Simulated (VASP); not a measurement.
Method: PBE GGA, VASP's PBE PAW potentials (set 64) (plane waves; VASP).

The input files of a VASP run:

KPOINTS:
```
Automatic mesh
0
Gamma
9 9 9
0 0 0
```

### KPOINTS_OPT
```
k-points along high-symmetry lines
10
Line-mode
Reciprocal
  0.000000   0.000000   0.000000 ! GAMMA
 -0.500000  -0.500000   0.000000 ! X

 -0.500000  -0.500000   0.000000 ! X
 -0.375000  -0.375000   0.250000 ! U

 -0.375000   0.000000   0.375000 ! K
  0.000000   0.000000   0.000000 ! GAMMA

  0.000000   0.000000   0.000000 ! GAMMA
  0.000000   0.000000   0.500000 ! L

  0.000000   0.000000   0.500000 ! L
 -0.500000  -0.250000   0.250000 ! W

 -0.500000  -0.250000   0.250000 ! W
 -0.500000  -0.500000   0.000000 ! X
```

**POSCAR**
```
ZnTe
1
    0.0000000000     3.1197830000     3.1197830000
    3.1197830000     0.0000000000     3.1197830000
    3.1197830000     3.1197830000     0.0000000000
Zn Te
1 1
Direct
  0.5000000000   0.5000000000   0.5000000000
  0.2500000000   0.2500000000   0.2500000000
```

**INCAR**
```
SYSTEM = ZnTe
PREC = Accurate
ENCUT = 300
EDIFF = 1E-6
NELM = 100
ALGO = Normal
LREAL = .FALSE.
LASPH = .TRUE.
ISMEAR = 0
SIGMA = 0.01
GGA = PE
LMAXMIX = 4
LWAVE = .FALSE.
LCHARG = .FALSE.
ISIF = 2
```

POTCAR, in this order: Zn Te (PBE.64 set). Program: vasp_std.

At this cut-off the stress carries a Pulay error, which pulls relaxed volumes low. Unless said otherwise, spin-orbit coupling is left out, though it shifts the bands of the heavy elements here.

### Question
What does the run give for the energy per atom (σ→0), pressure, band gap (over mesh and band path)?

### Answer

- energy per atom (σ→0): -2.591 eV/atom
- band gap (over mesh and band path): 0.94 eV
- pressure: -1.12 GPa

**OSZICAR**
```
...
DAV:   8    -0.518212090711E+01   -0.43484E-04   -0.41026E-03  1074   0.612E-01    0.355E-01
DAV:   9    -0.518234126320E+01   -0.22036E-03   -0.98426E-04   990   0.272E-01    0.112E-01
DAV:  10    -0.518236353111E+01   -0.22268E-04   -0.66195E-05  1095   0.731E-02    0.795E-02
DAV:  11    -0.518241471226E+01   -0.51181E-04   -0.76265E-05   960   0.615E-02    0.447E-02
DAV:  12    -0.518241559784E+01   -0.88558E-06   -0.29312E-06  1067   0.283E-02
   1 F= -.51824156E+01 E0= -.51824156E+01  d E =-.105324E-20
       N       E                     dE             ncg
       N       E                     dE             ncg
```

The structure is zinc-blende ZnTe from a computed database's entry, with the cell rescaled, so the pressure and gap are those of a strained cell; how it stands against other phases isn't given here. The cell was not relaxed at this level.
